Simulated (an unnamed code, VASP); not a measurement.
# H3C2N (liquid acetonitrile at 300 K): VASP beside the unnamed code, part 3 of 3

Wanted: the spread between two codes on one cell, functional and k mesh. Of the first pair: The cell is taken from a series of runs on this material, whose earlier steps may have relaxed, scaled, displaced or heated it; both programs get it as it stands.

VASP 6.6.1 and the unnamed code.

So far. Step 5 (VASP: single point, PBE with D3(BJ), pair 2): The run ends at a pressure of 0.46 GPa, with forces up to 3.8 eV/Å.

### 8. The unnamed code: relaxation, PBE with D3(BJ)

Level of this step: the unnamed code beside VASP: Kohn-Sham DFT, plane waves, PBE with D3(BJ) (unnamed code).

This run makes the geometry at which the two programs are then compared. The cell compared in this pair holds 1625.05 Å³, against 2010.15 Å³ for the pair before.

The structure compared here is the end of the unnamed-code relaxation.

input.yaml

```yaml
crystal:
  lattice:
    - [12.62048, 0.0, 0.0]
    - [0.0, 12.62048, 0.0]
    - [0.0, 0.0, 12.62048]
  atoms:
    - { symbol: C, position: [0.22265, 0.44247, 0.06527] }
    - { symbol: C, position: [0.22999, 0.32811, 0.06701] }
    - { symbol: "N", position: [0.22203, 0.23513, 0.06638] }
    - { symbol: H, position: [0.28926, 0.4768, 0.11192] }
    - { symbol: H, position: [0.2239, 0.47246, 0.98223] }
    - { symbol: H, position: [0.14976, 0.46828, 0.09882] }
    - { symbol: C, position: [0.70733, 0.96413, 0.95191] }
    - { symbol: C, position: [0.75426, 0.91396, 0.86291] }
    - { symbol: "N", position: [0.78987, 0.87269, 0.78769] }
    - { symbol: H, position: [0.62688, 0.9273, 0.96776] }
    - { symbol: H, position: [0.76352, 0.95932, 0.01895] }
    - { symbol: H, position: [0.69634, 0.04873, 0.9373] }
    - { symbol: C, position: [0.66719, 0.53556, 0.27639] }
    - { symbol: C, position: [0.56622, 0.48387, 0.26362] }
    - { symbol: "N", position: [0.4793, 0.45526, 0.25416] }
    - { symbol: H, position: [0.72215, 0.47637, 0.29968] }
    - { symbol: H, position: [0.70019, 0.56535, 0.20519] }
    - { symbol: H, position: [0.6591, 0.60174, 0.33096] }
    - { symbol: C, position: [0.7625, 0.03668, 0.29285] }
    - { symbol: C, position: [0.73462, 0.9184, 0.2957] }
    - { symbol: "N", position: [0.70651, 0.83161, 0.29813] }
    - { symbol: H, position: [0.79797, 0.05865, 0.21533] }
    - { symbol: H, position: [0.69648, 0.08716, 0.31062] }
    - { symbol: H, position: [0.82118, 0.05845, 0.35009] }
    - { symbol: C, position: [0.83889, 0.45108, 0.82616] }
    - { symbol: C, position: [0.94298, 0.42789, 0.88657] }
    - { symbol: "N", position: [0.02545, 0.42215, 0.92827] }
    - { symbol: H, position: [0.7772, 0.39459, 0.84808] }
    - { symbol: H, position: [0.80799, 0.52907, 0.84409] }
    - { symbol: H, position: [0.85066, 0.44947, 0.73952] }
    - { symbol: C, position: [0.09008, 0.69096, 0.34866] }
    - { symbol: C, position: [0.02106, 0.62375, 0.28884] }
    - { symbol: "N", position: [0.95575, 0.56621, 0.25473] }
    - { symbol: H, position: [0.11969, 0.756, 0.3041] }
    - { symbol: H, position: [0.05864, 0.7175, 0.4235] }
    - { symbol: H, position: [0.1552, 0.64635, 0.3761] }
    - { symbol: C, position: [0.20362, 0.55147, 0.7348] }
    - { symbol: C, position: [0.12011, 0.59305, 0.66857] }
    - { symbol: "N", position: [0.04507, 0.61982, 0.62319] }
    - { symbol: H, position: [0.26028, 0.61199, 0.75778] }
    - { symbol: H, position: [0.16593, 0.53331, 0.80629] }
    - { symbol: H, position: [0.24052, 0.47153, 0.7125] }
    - { symbol: C, position: [0.26051, 0.06128, 0.5377] }
    - { symbol: C, position: [0.352, 0.99603, 0.50785] }
    - { symbol: "N", position: [0.41948, 0.93941, 0.48436] }
    - { symbol: H, position: [0.24346, 0.05104, 0.62086] }
    - { symbol: H, position: [0.2747, 0.14599, 0.51125] }
    - { symbol: H, position: [0.19466, 0.0318, 0.49361] }
    - { symbol: C, position: [0.02294, 0.66057, 0.02444] }
    - { symbol: C, position: [0.97626, 0.74705, 0.08172] }
    - { symbol: "N", position: [0.94224, 0.81746, 0.12928] }
    - { symbol: H, position: [0.02311, 0.66886, 0.94102] }
    - { symbol: H, position: [0.10556, 0.65422, 0.04713] }
    - { symbol: H, position: [0.98703, 0.5813, 0.03829] }
    - { symbol: C, position: [0.41766, 0.34547, 0.82102] }
    - { symbol: C, position: [0.43593, 0.23548, 0.79352] }
    - { symbol: "N", position: [0.4385, 0.14351, 0.78518] }
    - { symbol: H, position: [0.33596, 0.34597, 0.85805] }
    - { symbol: H, position: [0.4789, 0.37091, 0.87454] }
    - { symbol: H, position: [0.40815, 0.39473, 0.74945] }
    - { symbol: C, position: [0.86354, 0.77642, 0.58141] }
    - { symbol: C, position: [0.94128, 0.86221, 0.58076] }
    - { symbol: "N", position: [0.00133, 0.93309, 0.57961] }
    - { symbol: H, position: [0.78712, 0.82, 0.58041] }
    - { symbol: H, position: [0.87035, 0.74515, 0.50351] }
    - { symbol: H, position: [0.87555, 0.71976, 0.64069] }
    - { symbol: C, position: [0.4652, 0.21058, 0.18873] }
    - { symbol: C, position: [0.49369, 0.11406, 0.13574] }
    - { symbol: "N", position: [0.50354, 0.0305, 0.09583] }
    - { symbol: H, position: [0.39661, 0.19189, 0.24204] }
    - { symbol: H, position: [0.53082, 0.23386, 0.24333] }
    - { symbol: H, position: [0.43962, 0.27634, 0.13995] }
    - { symbol: C, position: [0.56514, 0.40576, 0.55913] }
    - { symbol: C, position: [0.66126, 0.47404, 0.55233] }
    - { symbol: "N", position: [0.72914, 0.53652, 0.54395] }
    - { symbol: H, position: [0.58118, 0.32197, 0.52348] }
    - { symbol: H, position: [0.54481, 0.38443, 0.63859] }
    - { symbol: H, position: [0.50239, 0.45028, 0.51006] }
    - { symbol: C, position: [0.68857, 0.05878, 0.59657] }
    - { symbol: C, position: [0.72825, 0.15296, 0.65667] }
    - { symbol: "N", position: [0.76524, 0.22928, 0.69043] }
    - { symbol: H, position: [0.75094, 0.00711, 0.5764] }
    - { symbol: H, position: [0.61772, 0.0139, 0.63481] }
    - { symbol: H, position: [0.65927, 0.08775, 0.52154] }
    - { symbol: C, position: [0.55773, 0.74668, 0.9013] }
    - { symbol: C, position: [0.53955, 0.64854, 0.8496] }
    - { symbol: "N", position: [0.52535, 0.56804, 0.81089] }
    - { symbol: H, position: [0.50272, 0.75528, 0.96617] }
    - { symbol: H, position: [0.6304, 0.75004, 0.94438] }
    - { symbol: H, position: [0.5546, 0.82116, 0.85567] }
    - { symbol: C, position: [0.06321, 0.00267, 0.23579] }
    - { symbol: C, position: [0.10666, 0.1011, 0.26446] }
    - { symbol: "N", position: [0.14584, 0.17304, 0.30629] }
    - { symbol: H, position: [0.05516, 0.9534, 0.30785] }
    - { symbol: H, position: [0.98422, 0.01558, 0.2169] }
    - { symbol: H, position: [0.10209, 0.96229, 0.17305] }
    - { symbol: C, position: [0.24297, 0.99958, 0.91704] }
    - { symbol: C, position: [0.25534, 0.88849, 0.8722] }
    - { symbol: "N", position: [0.27413, 0.80136, 0.84255] }
    - { symbol: H, position: [0.26456, 0.0634, 0.86426] }
    - { symbol: H, position: [0.16295, 0.00451, 0.9478] }
    - { symbol: H, position: [0.29132, 0.01079, 0.99204] }
    - { symbol: C, position: [0.50702, 0.71283, 0.58381] }
    - { symbol: C, position: [0.41421, 0.64918, 0.57447] }
    - { symbol: "N", position: [0.34443, 0.59889, 0.54728] }
    - { symbol: H, position: [0.56655, 0.67767, 0.63517] }
    - { symbol: H, position: [0.54454, 0.73696, 0.50825] }
    - { symbol: H, position: [0.48434, 0.78772, 0.62103] }
    - { symbol: C, position: [0.45078, 0.7844, 0.23653] }
    - { symbol: C, position: [0.35341, 0.72972, 0.21863] }
    - { symbol: "N", position: [0.26888, 0.69207, 0.20456] }
    - { symbol: H, position: [0.50482, 0.72988, 0.26866] }
    - { symbol: H, position: [0.48684, 0.81296, 0.16707] }
    - { symbol: H, position: [0.43607, 0.84453, 0.29372] }
    - { symbol: C, position: [0.92313, 0.28902, 0.16805] }
    - { symbol: C, position: [0.8157, 0.31607, 0.14007] }
    - { symbol: "N", position: [0.72873, 0.33247, 0.12192] }
    - { symbol: H, position: [0.91346, 0.23137, 0.23069] }
    - { symbol: H, position: [0.97306, 0.2481, 0.10126] }
    - { symbol: H, position: [0.97432, 0.34511, 0.20284] }
    - { symbol: C, position: [0.25123, 0.38842, 0.3732] }
    - { symbol: C, position: [0.28506, 0.35229, 0.48225] }
    - { symbol: "N", position: [0.31877, 0.31609, 0.5599] }
    - { symbol: H, position: [0.17284, 0.37571, 0.35744] }
    - { symbol: H, position: [0.26613, 0.4714, 0.36763] }
    - { symbol: H, position: [0.29078, 0.35024, 0.30933] }
    - { symbol: C, position: [0.98212, 0.34433, 0.52743] }
    - { symbol: C, position: [0.89833, 0.28811, 0.46159] }
    - { symbol: "N", position: [0.82639, 0.25281, 0.41692] }
    - { symbol: H, position: [0.95522, 0.41244, 0.57375] }
    - { symbol: H, position: [0.01688, 0.28251, 0.57865] }
    - { symbol: H, position: [0.04062, 0.37213, 0.47663] }
    - { symbol: C, position: [0.03822, 0.16775, 0.84376] }
    - { symbol: C, position: [0.96193, 0.13715, 0.92591] }
    - { symbol: "N", position: [0.90673, 0.10953, 0.99296] }
    - { symbol: H, position: [0.04278, 0.10038, 0.78632] }
    - { symbol: H, position: [0.01196, 0.23382, 0.79534] }
    - { symbol: H, position: [0.11691, 0.1826, 0.87931] }
kpoints:
  mp_grid: { grid: [1, 1, 1] }
hamiltonian:
  xc: pbe
  dispersion: d3bj
scf:
  occupations: { method: fixed }
output:
  forces: true
relax:
  f_tol: 0.03
  max_steps: 200
  cell: {}
```

Started as:

```console
$ dft run input.yaml --threads 4 --pin off --max-ram 8192MiB --backend cpu --events-out ev --progress --plain --runs-dir out
```

Numbers of over 12 decimals in the logs are rounded to 6 here.

What it wrote:

```text
[...]
Crystal: 138 atoms, lattice volume = 2010.146 Å³
Basis set: ecut = 420 eV, 39127 PW (Γ), exchange–correlation on 180×180×180 points (8 copies of the dense FFT grid, shifted against one another)
Bands: 322, of which v1, the nominal top of the filled ones, is band 184 counted from 1 (183 counted from 0)
Symmetry: 1 space group operations
[...]
k-points: 1
[...]
- { symbol: C, position: [0.939494, 0.304978, 0.477460] }
    - { symbol: C, position: [0.833228, 0.281542, 0.418771] }
    - { symbol: N, position: [0.748247, 0.262273, 0.370646] }
[...]
- { symbol: H, position: [0.00928028, 0.301895, 0.420675] }
    - { symbol: C, position: [0.039737, 0.144193, 0.804417] }
    - { symbol: C, position: [1.016627, 0.076828, 0.904870] }
    - { symbol: N, position: [0.997308, 0.023027, 0.985577] }
    - { symbol: H, position: [0.089274, 0.090794, 0.751735] }
    - { symbol: H, position: [-0.040749, 0.166685, 0.761756] }
    - { symbol: H, position: [0.087834, 0.226131, 0.823772] }
```

The job ended after 19 min (4 threads of Arm Neoverse V1, shared host; peak memory 2 GiB).

### 9. VASP: single point, PBE with D3(BJ), pair 3

The same cell, functional and mesh now go to VASP, with its own data sets.

INCAR

```
SYSTEM = H3C2N
PREC = Accurate
ENCUT = 600
EDIFF = 1E-06
NELM = 120
ISMEAR = 0
SIGMA = 0.01
LREAL = Auto
ALGO = Normal
GGA = PE
IVDW = 12
NBANDS = 288
LORBIT = 11
LWAVE = .FALSE.
LCHARG = .FALSE.
ISIF = 2
LASPH = .TRUE.
GGA_COMPAT = .FALSE.
EFERMI = MIDGAP
NCORE = 4
```

POSCAR

```
H3C2N
1.0
   11.7989680000     -0.1980290000     -0.2126270000
   -0.1980290000     11.2727320000      0.2446450000
   -0.2126270000      0.2446450000     12.2303820000
C N H
46 23 69
Direct
    0.2253300000      0.4396700000      0.1025100000
    0.2341800000      0.3272200000      0.0513700000
    0.7093300000      0.0058600000      0.9247100000
    0.7017300000      0.9151600000      0.8444300000
    0.7072200000      0.5413500000      0.2444000000
    0.5858000000      0.5206200000      0.2433800000
    0.7945300000      0.9705100000      0.2498700000
    0.7347200000      0.8849800000      0.3202600000
    0.8167200000      0.4549300000      0.7966700000
    0.9192700000      0.4382500000      0.8628900000
    0.0159200000      0.6842000000      0.3800900000
    0.0016600000      0.5956000000      0.2983000000
    0.2211100000      0.5551600000      0.7683300000
    0.1294500000      0.5398600000      0.6879500000
    0.2366000000      0.0657300000      0.5617400000
    0.3210600000      0.0549800000      0.4803600000
    0.0141600000      0.7151800000      0.0002600000
    0.9005900000      0.7343300000      0.0344900000
    0.4694100000      0.2532500000      0.8397100000
    0.4635100000      0.1393800000      0.7894200000
    0.9272500000      0.8162900000      0.6287000000
    0.9441200000      0.9121800000      0.5481900000
    0.4930900000      0.2154400000      0.2069000000
    0.5017500000      0.1027800000      0.1561200000
    0.6001500000      0.4407300000      0.5660100000
    0.6998300000      0.5132100000      0.5393400000
    0.6496300000      0.0497300000      0.5521400000
    0.7171600000      0.1206100000      0.6273000000
    0.5307200000      0.6902500000      0.9868800000
    0.5228700000      0.6148700000      0.8937800000
[... 102 atom lines left out ...]
    0.9401500000      0.3924100000      0.5137800000
    0.9511400000      0.2360600000      0.5424200000
    0.0092800000      0.3018900000      0.4206800000
    0.0892700000      0.0907900000      0.7517400000
    0.9592500000      0.1666900000      0.7617600000
    0.0878300000      0.2261300000      0.8237700000
```

KPOINTS

```
Automatic mesh
0
Gamma
1 1 1
0 0 0
```

Potentials, in the order of the species: C, N and H (PBE family, release 64).

Started as:

```console
$ mpirun -np 16 vasp_gam
```

What it wrote:

```text
[... set-up lines as in an earlier step ...]
 entering main loop
       N       E                     dE             d eps       ncg     rms          rms(c)
DAV:   1     0.270153401998E+04    0.27015E+04   -0.19959E+05   584   0.130E+03
DAV:   2    -0.589225529455E+03   -0.32908E+04   -0.31125E+04   744   0.288E+02
DAV:   3    -0.925721560139E+03   -0.33650E+03   -0.33312E+03   728   0.931E+01
DAV:   4    -0.933884114222E+03   -0.81626E+01   -0.81278E+01   712   0.168E+01
[...]
DAV:  16    -0.849896510729E+03    0.12533E-04   -0.25834E-05   720   0.174E-02    0.960E-03
DAV:  17    -0.849896508477E+03    0.22514E-05   -0.27126E-05   776   0.150E-02    0.488E-03
DAV:  18    -0.849896508399E+03    0.77682E-07   -0.97336E-06   672   0.664E-03
   1 F= -.85745473E+03 E0= -.85745473E+03  d E =0.000000E+00
```

Hardware: 16 MPI ranks of AMD EPYC 9R45 (Zen 5), shared host.

From OUTCAR (step 9):

```text
  FREE ENERGIE OF THE ION-ELECTRON SYSTEM (eV)
  ---------------------------------------------------
  free  energy   TOTEN  =      -857.4547347109 eV

  energy  without entropy=     -857.4547347109  energy(sigma->0) =     -857.45473471
```

The run ends at a pressure of 0.16 GPa, with forces up to 0.41 eV/Å.

### 10. Comparison

Compared:

```
              quantity  unnamed  VASP  difference
        pressure (GPa)   -0.02   0.16       -0.17
gap on the k mesh (eV)   6.658  6.667      -0.009
```

Forces on 8 of the 138 atoms, those with the largest forces and the largest differences (eV/Å; atoms numbered as in POSCAR):

```
atom         unnamed x, y, z            VASP x, y, z
 C12    -0.001, 0.006, 0.004     0.035, 0.284, 0.279
 C26   -0.008, -0.016, 0.008   -0.322, -0.224, 0.093
 C32   -0.003, -0.003, 0.002   0.026, -0.380, -0.123
 C42  -0.005, -0.004, -0.004   -0.123, 0.188, -0.329
 N52   0.001, -0.003, -0.004  -0.035, -0.285, -0.279
 N59    0.013, 0.010, -0.003    0.329, 0.221, -0.090
 N62     0.002, 0.004, 0.000    -0.027, 0.382, 0.126
 N67    0.004, -0.002, 0.005    0.119, -0.192, 0.328
```

The forces differ by 128 meV/Å r.m.s., where the r.m.s. force is 0.004 eV/Å in the unnamed code and 0.128 eV/Å in VASP: the atoms lie near their places of rest in the unnamed code, so a percentage would say little (all taken over all components). A gap on the mesh is an upper bound, since the band edges may lie between its points.

### 11. What came out

```
r.m.s. force difference (single point, PBE with D3(BJ), pair 1) : 128 meV/Å
r.m.s. force difference (single point, PBE with D3(BJ), pair 2) : 14 % of the r.m.s. force
r.m.s. force difference (single point, PBE with D3(BJ), pair 3) : 128 meV/Å
```

What this shows: The r.m.s. force difference is 128 meV/Å (single point, PBE with D3(BJ), pair 3), beyond the 12 meV/Å picked in this series as the mark of a large difference. What causes the difference of the single point, PBE with D3(BJ), pair 1 pair stays open here. What causes the difference of the single point, PBE with D3(BJ), pair 2 pair stays open here. What causes the difference of the single point, PBE with D3(BJ), pair 3 pair stays open here. 1 further pair of this series is not shown here. How closely two codes agree says nothing of how well the functional describes the real material.

[Lines on the potential files, build, host, timing and source positions are cut from VASP's logs without a mark.]

[Logs are printed without paths, hosts, clocks, repeated set-up lines and the standing remarks that a program may print on its own settings, such as how far it seeks lower states.]

[Hosts, paths, dates, database ids (printed as entryN), source tags and the programs' standing remarks are cut or masked in the printed files.]

[VASP runs that did not converge can be left out without a line of their own.]
